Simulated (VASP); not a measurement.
BaAs:

```
Ba As
1.0
     4.02459    0.00000    0.00000
     0.00000    4.02459    0.00000
     0.00000    0.00000    4.02459
Ba As
1 1
Direct
  0.01698 0.95860 0.99352
  0.51451 0.52579 0.49979
```

The cell was built by a generator and needn't be a form met in nature.

The cell isn't the ideal one: atoms moved at random, drawn with an rms of 0.15 Å.

- Program: VASP 6.6.1
- Task: relaxation of the atoms
- Functional: r2SCAN
- Potentials or basis: VASP PAW PBE potentials, release 64 (Ba_sv, As)
- Cutoff: 520 eV
- k mesh: 7 × 7 × 7
- Occupations: gaussian, width 0.05 eV
- Spin: no spin polarisation

At the start: pressure 0.8 GPa; volume 32.59 Å³/atom.

Problem. Where does the relaxation end?

Solution. Over 7 steps the energy falls by 36.8 meV/atom; space group Pm-3m (No. 221, to 0.05 Å).

Step by step:
| step | energy change (eV) | largest force (eV/Å) | pressure (GPa) |
| --- | --- | --- | --- |
| 1 | 0.0000 | 0.5225 | 0.82 |
| 2 | -0.0241 | 0.4351 | 0.59 |
| 3 | -0.0684 | 0.1450 | 0.19 |
| 4 | -0.0735 | 0.0186 | 0.15 |
| 5 | -0.0735 | 0.0152 | 0.14 |
| 6 | -0.0735 | 0.0068 | 0.14 |
| 7 | -0.0735 | 0.0028 | 0.14 |

Final structure:
```xyz
2
Lattice="4.0246 0.0000 0.0000 0.0000 4.0246 0.0000 0.0000 0.0000 4.0246" Properties=species:S:1:pos:R:3 pbc="T T T"
Ba    0.0629    3.9928    4.0121
As    2.0761    1.9812    1.9978
```

Caveat: the PAW data sets were made with another functional, which shifts forces and pressure a little.

Timing: the r2SCAN relaxation behind this (2 atoms in its input) took 13 min on one MPI rank of Intel Xeon 6975P-C (Granite Rapids). The host was shared, so the time is rough.
